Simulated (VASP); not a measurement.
A cell of CdS (zinc blende) near equilibrium:

```
CELL_PARAMETERS angstrom
      0.00000     2.96052     2.96052
      2.96052     0.00000     2.96052
      2.96052     2.96052     0.00000
ATOMIC_POSITIONS crystal
  Cd 0.00000 0.00000 0.00000
  S  0.25000 0.25000 0.25000
```

All values below come from PBE GGA, VASP's PBE PAW potentials (set 64) (plane waves; VASP).

```csv
run,ΔE (meV/atom),σxx,σyy,σzz,"largest shear component, with its sign (GPa)",gap (eV)
as it is,0.0,0.42,0.42,0.42,0.00,1.05
after one change,39.3,5.40,6.02,6.02,0.00,1.18
```
Stress is in GPa, positive when the cell is compressed; gaps are those on the k-mesh, and 0.00 means metallic.

Q: Which change was made?
A. shear strain γ_yz = +0.5 %
B. shear strain γ_xz = -3.0 % with the ions relaxed
C. shear strain γ_xy = +1.0 % with the ions relaxed
D. biaxial strain of -4.0 % in the yz plane

A: D, biaxial strain of -4.0 % in the yz plane

The compound is CdS in the zinc blende structure, a metastable form; wurtzite is the usual one.
